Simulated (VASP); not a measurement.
Consider the following.

```
CELL_PARAMETERS angstrom
      6.65547     0.00000     0.00000
      0.00000     4.70613     0.00000
      0.00000     0.00000    24.79708
ATOMIC_POSITIONS crystal
  Sn 0.62488 0.50000 0.64237
  Sn 0.87512 0.00000 0.64237
  Sn 0.12557 0.00000 0.54820
  Sn 0.37443 0.50000 0.54820
  Sn 0.62557 0.50000 0.45180
  Sn 0.87443 0.00000 0.45180
  Sn 0.12488 0.00000 0.35763
  Sn 0.37512 0.50000 0.35763
```

Computed with PBE GGA, VASP's PBE PAW potentials (set 64) (plane waves; VASP). Numerical set-up: PREC = Normal, 400 eV cut-off, 4×6×1 Γ-centred mesh, first-order Methfessel-Paxton smearing of 0.10 eV, potentials Sn_d.

Unless said otherwise, spin-orbit coupling is left out, though it shifts the bands of the heavy elements here.

Q: What does the run give for the energy per atom (σ→0), band gap (on the k-mesh) with the smallest direct gap where there is one?

A: 
```
Item                                                        Result
------------------------  ----------------------------------------
band gap (on the k-mesh)  none (metal, semimetal or under 0.01 eV)
energy per atom (σ→0)                               -3.494 eV/atom
```

Only differences to runs with the same potentials and settings are physical.

The cell is a thin slab with vacuum, built from Sn (diamond, grey tin, stable below 13 °C): (110) face. It keeps the symmetric, unreconstructed form with level surface atoms; buckling or reconstruction could lower the energy and change the metallic result.
